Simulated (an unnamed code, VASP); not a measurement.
## Cross-check of Ga6AsP5 between VASP and the unnamed code

Wanted: the spread between two codes on one cell, functional and k mesh. The cell is taken from a series of runs on this material, whose earlier steps may have relaxed, scaled, displaced or heated it; both programs get it as it stands.

Main program and level: unnamed code; plane waves, with VASP 6.6.1 beside it; PBEsol.

### 1. The starting structure

The cell holds 12 atoms: 6 Ga, 1 As and 5 P. Its edges and angles: a = 3.874 Å, b = 3.874 Å, c = 16.404 Å, α = 90.0°, β = 90.0°, γ = 90.0°. It derives from GaAs. The structure's axis is c.

Coordinates:

```cif
data_structure
_symmetry_space_group_name_H-M 'P 1'
_symmetry_Int_Tables_number 1
_cell_length_a 3.8744
_cell_length_b 3.8744
_cell_length_c 16.4043
_cell_angle_alpha 90.000
_cell_angle_beta 90.000
_cell_angle_gamma 90.000
_cell_volume 246.24
loop_
_atom_site_label
_atom_site_type_symbol
_atom_site_fract_x
_atom_site_fract_y
_atom_site_fract_z
_atom_site_occupancy
Ga1 Ga 0.00000 0.00000 0.04125 1
Ga2 Ga 0.50000 0.50000 0.21812 1
Ga3 Ga 0.00000 0.00000 0.38281 1
Ga4 Ga 0.50000 0.50000 0.54739 1
Ga5 Ga 0.00000 0.00000 0.71198 1
Ga6 Ga 0.50000 0.50000 0.87656 1
As7 As 0.50000 0.00000 0.12969 1
P8 P 0.00000 0.50000 0.30041 1
P9 P 0.50000 0.00000 0.46510 1
P10 P 0.00000 0.50000 0.62969 1
P11 P 0.50000 0.00000 0.79427 1
P12 P 0.00000 0.50000 0.95897 1
```

### 2. VASP: G0W0 gap, PBEsol

Quasiparticle shifts depend on high empty states and on the cores, so they are the hardest test of two PAW sets.

Lines of VASP's logs that name or quote its potential files are left out.

The run reads the wave functions of an earlier VASP run, which isn't shown here.

Contents of INCAR:

```
SYSTEM = Ga6AsP5
PREC = Accurate
ENCUT = 430
ISMEAR = 0
SIGMA = 0.01
LREAL = .FALSE.
GGA = PS
NBANDS = 320
ALGO = EVGW0
NELMGW = 1
ENCUTGW = 60
NOMEGA = 64
PRECFOCK = Fast
NBANDSGW = 64
LWAVE = .FALSE.
LCHARG = .FALSE.
```

Contents of POSCAR:

```
Ga6AsP5
1.0
    3.8743988236      0.0000000000      0.0000000000
    0.0000000000      3.8743988236      0.0000000000
    0.0000000000      0.0000000000     16.4043047053
Ga As P
6 1 5
Direct
    0.0000000000      0.0000000000      0.0412541376
    0.5000000000      0.5000000000      0.2181211637
    0.0000000000      0.0000000000      0.3828148675
    0.5000000000      0.5000000000      0.5473946758
    0.0000000000      0.0000000000      0.7119806254
    0.5000000000      0.5000000000      0.8765604337
    0.5000000000      0.0000000000      0.1296876506
    0.0000000000      0.5000000000      0.3004101620
    0.5000000000      0.0000000000      0.4651022242
    0.0000000000      0.5000000000      0.6296876506
    0.5000000000      0.0000000000      0.7942730770
    0.0000000000      0.5000000000      0.9589651392
```

Contents of KPOINTS:

```
Automatic mesh
0
Gamma
4 4 2
0 0 0
```

The projector-augmented-wave data sets are Ga_d_GW, As_GW and P_GW (PBE family, release 64).

Run with:

```bash
$ mpirun -np 16 vasp_std
```

Numbers of over 12 decimals in the logs are rounded to 6 here.

The program printed:

```text
[banner, memory and clock lines left out]
running   16 mpi-ranks, on    1 nodes
 distrk:  each k-point on   16 cores,    1 groups
 distr:  one band on    1 cores,   16 groups

 POSCAR found type information on POSCAR GaAsP
 POSCAR found :  3 types and      12 ions
|                                                                             |
|           W    W    AA    RRRRR   N    N  II  N    N   GGGG   !!!           |
|           W    W   A  A   R    R  NN   N  II  NN   N  G    G  !!!           |
|           W    W  A    A  R    R  N N  N  II  N N  N  G       !!!           |
|           W WW W  AAAAAA  RRRRR   N  N N  II  N  N N  G  GGG   !            |
|           WW  WW  A    A  R   R   N   NN  II  N   NN  G    G                |
|           W    W  A    A  R    R  N    N  II  N    N   GGGG   !!!           |
|                                                                             |
|     For optimal performance we recommend to set                             |
|       NCORE = 2 up to number-of-cores-per-socket                            |
|     NCORE specifies how many cores store one orbital (NPAR=cpu/NCORE).      |
|     This setting can greatly improve the performance of VASP for DFT.       |
|     The default, NCORE=1 might be grossly inefficient on modern             |
|     multi-core architectures or massively parallel machines. Do your        |
|     Unfortunately you need to use the default for GW and RPA                |
|     calculations (for HF NCORE is supported but not extensively tested      |
|     yet).                                                                   |
|                                                                             |

|                                                                             |
|               ----> ADVICE to this user running VASP <----                  |
|                                                                             |
|     You enforced a specific xc type in the INCAR file but a different       |
|     [... a line on the potential file left out ...]
|     I HOPE YOU KNOW WHAT YOU ARE DOING!                                     |
|                                                                             |

|                                                                             |
|           W    W    AA    RRRRR   N    N  II  N    N   GGGG   !!!           |
|           W    W   A  A   R    R  NN   N  II  NN   N  G    G  !!!           |
|           W    W  A    A  R    R  N N  N  II  N N  N  G       !!!           |
|           W WW W  AAAAAA  RRRRR   N  N N  II  N  N N  G  GGG   !            |
|           WW  WW  A    A  R   R   N   NN  II  N   NN  G    G                |
|           W    W  A    A  R    R  N    N  II  N    N   GGGG   !!!           |
|                                                                             |
|     The default for ENCUTGWSOFT is different in this version of VASP.       |
|     please manually set ENCUTGWSOFT =60 in the INCAR file.                  |
|                                                                             |

 LDA part: xc-table for (Slater+PW92), standard interpolation
 found WAVECAR, reading the header
 POSCAR, INCAR and KPOINTS ok, starting setup
 FFT: planning ... GRIDC
 FFT: planning ... GRID_SOFT
 FFT: planning ... GRID
 reading WAVECAR
 the WAVECAR file was read successfully
 initial charge from wavefunction

 The Fermi energy was updated, please check that it is located mid-gap
 values below the HOMO (VB) or above the LUMO (CB) will cause erroneous energies
 E-fermi :   4.9399

 calculate exact exchange contribution
 the WAVEDER file was read successfully
energies w=
    0.000    0.000    0.455    0.000    0.909    0.000    1.361    0.000
    1.810    0.000    2.255    0.000    2.695    0.000    3.131    0.000
    3.561    0.000    3.985    0.000    4.404    0.000    4.816    0.000
    5.223    0.000    5.624    0.000    6.021    0.000    6.413    0.000
    6.800    0.000    7.185    0.000    7.566    0.000    7.945    0.000
    8.323    0.000    8.700    0.000    9.078    0.000    9.456    0.000
    9.837    0.000   10.220    0.000   10.608    0.000   11.001    0.000
   11.400    0.000   11.807    0.000   12.223    0.000   12.649    0.000
   13.088    0.000   13.542    0.000   14.011    0.000   14.500    0.000
   15.009    0.000   15.543    0.000   16.104    0.000   16.697    0.000
   17.326    0.000   17.996    0.000   18.714    0.000   19.487    0.000
   20.323    0.000   21.233    0.000   22.229    0.000   23.327    0.000
   24.546    0.000   25.909    0.000   27.447    0.000   29.197    0.000
   31.211    0.000   33.554    0.000   36.316    0.000   39.624    0.000
   43.656    0.000   48.679    0.000   55.107    0.000   63.616    0.000
   75.398    0.000   92.762    0.000  120.843    0.000  173.847    0.000
 responsefunction array rank=     288
 LDA part: xc-table for (Slater+PW92), standard interpolation

 allocating   4 responsefunctions rank=   288
 shmem allocating  64 responsefunctions rank=   288
 response function shared by NCSHMEM nodes    1
 Doing            4  frequencies on each core in blocks of           64
NQ=   1    0.0000    0.0000    0.0000,
|.........|.........|.........|.........|.........|.........|.........|.........
 performed       1410000 updates of chi_q(r,r)
 total number of BLAS operations        891.20 Gflops
NQ=   2    0.2500    0.0000    0.0000,
|.........|.........|.........|.........|.........|.........|.........|.........
 performed       3476000 updates of chi_q(r,r)
 total number of BLAS operations       2000.00 Gflops
NQ=   3    0.5000    0.0000    0.0000,
|.........|.........|.........|.........|.........|.........|.........|.........
 performed       5132000 updates of chi_q(r,r)
 total number of BLAS operations       2868.53 Gflops
NQ=   4    0.2500    0.2500    0.0000,
|.........|.........|.........|.........|.........|.........|.........|.........
 performed       7362000 updates of chi_q(r,r)
 total number of BLAS operations       4065.26 Gflops
NQ=   5    0.5000    0.2500    0.0000,
|.........|.........|.........|.........|.........|.........|.........|.........
 performed       9428000 updates of chi_q(r,r)
 total number of BLAS operations       5165.52 Gflops
NQ=   6    0.5000    0.5000    0.0000,
|.........|.........|.........|.........|.........|.........|.........|.........
 performed      10838000 updates of chi_q(r,r)
 total number of BLAS operations       5815.63 Gflops
NQ=   7    0.0000    0.0000    0.5000,
|.........|.........|.........|.........|.........|.........|.........|.........
 performed      12248000 updates of chi_q(r,r)
 total number of BLAS operations       6626.27 Gflops
NQ=   8    0.2500    0.0000    0.5000,
|.........|.........|.........|.........|.........|.........|.........|.........
 performed      14314000 updates of chi_q(r,r)
 total number of BLAS operations       7778.31 Gflops
NQ=   9    0.5000    0.0000    0.5000,
|.........|.........|.........|.........|.........|.........|.........|.........
 performed      15970000 updates of chi_q(r,r)
 total number of BLAS operations       8593.39 Gflops
NQ=  10    0.2500    0.2500    0.5000,
|.........|.........|.........|.........|.........|.........|.........|.........
 performed      18200000 updates of chi_q(r,r)
 total number of BLAS operations       9836.78 Gflops
NQ=  11    0.5000    0.2500    0.5000,
|.........|.........|.........|.........|.........|.........|.........|.........
 performed      20266000 updates of chi_q(r,r)
 total number of BLAS operations      10920.05 Gflops
NQ=  12    0.5000    0.5000    0.5000,
|.........|.........|.........|.........|.........|.........|.........|.........
 performed      21676000 updates of chi_q(r,r)
 total number of BLAS operations      11614.22 Gflops
 resolving degeneracies of screened two electron integrals

 calculate QP shifts <psi_nk| G(iteration)W_0 |psi_nk>: iteration 1
 entering main loop
```

From OUTCAR (step 2):

```text
ion  position               nearest neighbor table
   1  0.000  0.000  0.041-  12 2.36  12 2.36   7 2.42   7 2.42
   2  0.500  0.500  0.218-   8 2.36   8 2.36   7 2.42   7 2.42
   3  0.000  0.000  0.383-   9 2.36   9 2.36   8 2.36   8 2.36
   4  0.500  0.500  0.547-   9 2.36   9 2.36  10 2.36  10 2.36
   5  0.000  0.000  0.712-  11 2.36  11 2.36  10 2.36  10 2.36
   6  0.500  0.500  0.877-  11 2.36  11 2.36  12 2.36  12 2.36
   7  0.500  0.000  0.130-   1 2.42   1 2.42   2 2.42   2 2.42
   8  0.000  0.500  0.300-   2 2.36   2 2.36   3 2.36   3 2.36
   9  0.500  0.000  0.465-   3 2.36   3 2.36   4 2.36   4 2.36
  10  0.000  0.500  0.630-   4 2.36   4 2.36   5 2.36   5 2.36
  11  0.500  0.000  0.794-   6 2.36   6 2.36   5 2.36   5 2.36
  12  0.000  0.500  0.959-   1 2.36   1 2.36   6 2.36   6 2.36

  LATTYP: Found a simple tetragonal cell.
 ALAT       =     3.8743988236
 C/A-ratio  =     4.2340258327

 Subroutine GETGRP returns: Found  8 space group operations
 (whereof  4 operations were pure point group operations)

The static configuration has the point symmetry C_2v.
 The point group associated with its full space group is D_2d.

 Found     12 irreducible k-points:

   k-points           NKPTS =     12   k-points in BZ     NKDIM =     32   number of bands    NBANDS=    320

   dimension x,y,z NGX =    28 NGY =   28 NGZ =  112
   dimension x,y,z NGXF=    56 NGYF=   56 NGZF=  224

   ENCUT  =  430.0 eV  31.60 Ry    5.62 a.u.   6.55  6.55 27.74*2*pi/ulx,y,z

   NELECT =     108.0000    total number of electrons

  energy-cutoff  :      430.00
  volume of cell :      246.24
      direct lattice vectors                 reciprocal lattice vectors
     3.874398824  0.000000000  0.000000000     0.258104559  0.000000000  0.000000000
     0.000000000  3.874398824  0.000000000     0.000000000  0.258104559  0.000000000
     0.000000000  0.000000000 16.404304705     0.000000000  0.000000000  0.060959609

 k-points in reciprocal lattice and weights: Automatic mesh
   0.00000000  0.00000000  0.00000000       0.031
   0.25000000  0.00000000  0.00000000       0.125
   0.50000000  0.00000000  0.00000000       0.062
   0.25000000  0.25000000  0.00000000       0.125
   0.50000000  0.25000000  0.00000000       0.125
   0.50000000  0.50000000  0.00000000       0.031
   0.00000000  0.00000000  0.50000000       0.031
   0.25000000  0.00000000  0.50000000       0.125
   0.50000000  0.00000000  0.50000000       0.062
   0.25000000  0.25000000  0.50000000       0.125
   0.50000000  0.25000000  0.50000000       0.125
   0.50000000  0.50000000  0.50000000       0.031

 E-fermi :   4.9399

 QP shifts <psi_nk| G(iteration)W_0 |psi_nk>: iteration 1
 for sc-GW calculations column KS-energies equals QP-energies in previous step
 and V_xc(KS)=  KS-energies - (<T + V_ion + V_H > + <T+V_H+V_ion>^1  + <V_x>^1)
 k-point   1 :       0.0000    0.0000    0.0000
  band No.  KS-energies  QP-energies   sigma(KS)   V_xc(KS)     V^pw_x(r,r')   Z            occupation Imag(sigma)
    ...
     51       3.3044       3.1240     -12.0598     -11.8226     -13.8563       0.7602       2.0000       0.0501
     52       4.2318       4.1348     -12.6353     -12.5096     -13.8881       0.7714       2.0000       0.0342
     53       4.2671       4.1378     -12.5968     -12.4290     -14.1301       0.7705       2.0000       0.0410
     54       4.2671       4.1378     -12.5968     -12.4290     -14.1301       0.7705       2.0000       0.0410
     55       5.6484       5.9445      -9.0190      -9.3966      -5.4136       0.7844       0.0000      -0.0542
     56       5.7424       6.1775      -9.3965      -9.9547      -5.8130       0.7794       0.0000      -0.0536
     57       5.7514       6.3914     -10.0654     -10.8883      -6.6456       0.7778       0.0000      -0.0496
     58       5.8417       6.4490      -9.7829     -10.5614      -6.3258       0.7801       0.0000      -0.0504
    ...

 k-point   2 :       0.2500    0.0000    0.0000
  band No.  KS-energies  QP-energies   sigma(KS)   V_xc(KS)     V^pw_x(r,r')   Z            occupation Imag(sigma)
    ...
     51       3.3986       3.2253     -12.2163     -11.9889     -14.0287       0.7617       2.0000       0.0492
     52       3.4106       3.2795     -12.2702     -12.0989     -13.7961       0.7652       2.0000       0.0411
     53       3.4553       3.3242     -12.2327     -12.0617     -13.7490       0.7662       2.0000       0.0410
     54       4.0189       3.8838     -12.4142     -12.2384     -14.0493       0.7685       2.0000       0.0439
     55       6.1767       6.6833      -9.6786     -10.3302      -6.0853       0.7776       0.0000      -0.0543
     56       6.2555       6.8482      -9.9345     -10.6971      -6.4193       0.7772       0.0000      -0.0524
     57       6.2998       6.9328     -10.0746     -10.8897      -6.5943       0.7766       0.0000      -0.0516
     58       6.6173       7.1022      -9.6465     -10.2734      -5.8932       0.7736       0.0000      -0.0597
    ...

 k-point   3 :       0.5000    0.0000    0.0000
  band No.  KS-energies  QP-energies   sigma(KS)   V_xc(KS)     V^pw_x(r,r')   Z            occupation Imag(sigma)
    ...
     51       2.9560       2.7577     -12.3306     -12.0685     -14.3275       0.7562       2.0000       0.0529
     52       2.9560       2.7577     -12.3306     -12.0685     -14.3275       0.7562       2.0000       0.0529
     53       2.9664       2.7685     -12.3379     -12.0760     -14.3362       0.7554       2.0000       0.0530
     54       3.5660       3.4153     -11.7803     -11.5834     -13.5663       0.7658       2.0000       0.0499
     55       6.2593       6.9172     -10.3064     -11.1558      -6.8936       0.7746       0.0000      -0.0513
     56       6.2635       6.8993     -10.2869     -11.1088      -6.8258       0.7736       0.0000      -0.0523
     57       6.2843       6.9154     -10.3024     -11.1188      -6.8282       0.7731       0.0000      -0.0526
     58       6.3174       6.9686     -10.2524     -11.0929      -6.8065       0.7748       0.0000      -0.0520
    ...

 k-point   4 :       0.2500    0.2500    0.0000
  band No.  KS-energies  QP-energies   sigma(KS)   V_xc(KS)     V^pw_x(r,r')   Z            occupation Imag(sigma)
    ...
     51       2.5158       2.3089     -11.9105     -11.6361     -13.8500       0.7537       2.0000       0.0542
     52       2.5388       2.3298     -11.8702     -11.5934     -13.7458       0.7551       2.0000       0.0527
     53       3.0583       2.8913     -12.0963     -11.8770     -13.8136       0.7616       2.0000       0.0462
     54       3.0926       2.9258     -12.1363     -11.9171     -13.8629       0.7606       2.0000       0.0466
     55       6.2749       6.7326      -9.4170     -10.0020      -5.9348       0.7824       0.0000      -0.0514
     56       7.3375       7.8962      -9.8521     -10.5776      -6.0668       0.7701       0.0000      -0.0620
     57       7.4210       7.9375      -9.7647     -10.4343      -5.9622       0.7713       0.0000      -0.0626
     58       7.6809       8.3772     -10.4244     -11.3373      -6.5958       0.7627       0.0000      -0.0659
    ...

[... 4 further parts left out ...]
```

[end of part 1 of 2]

[Lines on the potential files, build, host, timing and source positions are cut from VASP's logs without a mark.]

[Logs are printed without paths, hosts, clocks, repeated set-up lines and the standing remarks that a program may print on its own settings, such as how far it seeks lower states.]

[Hosts, paths, dates, database ids (printed as entryN), source tags and the programs' standing remarks are cut or masked in the printed files.]

[VASP runs that did not converge can be left out without a line of their own.]
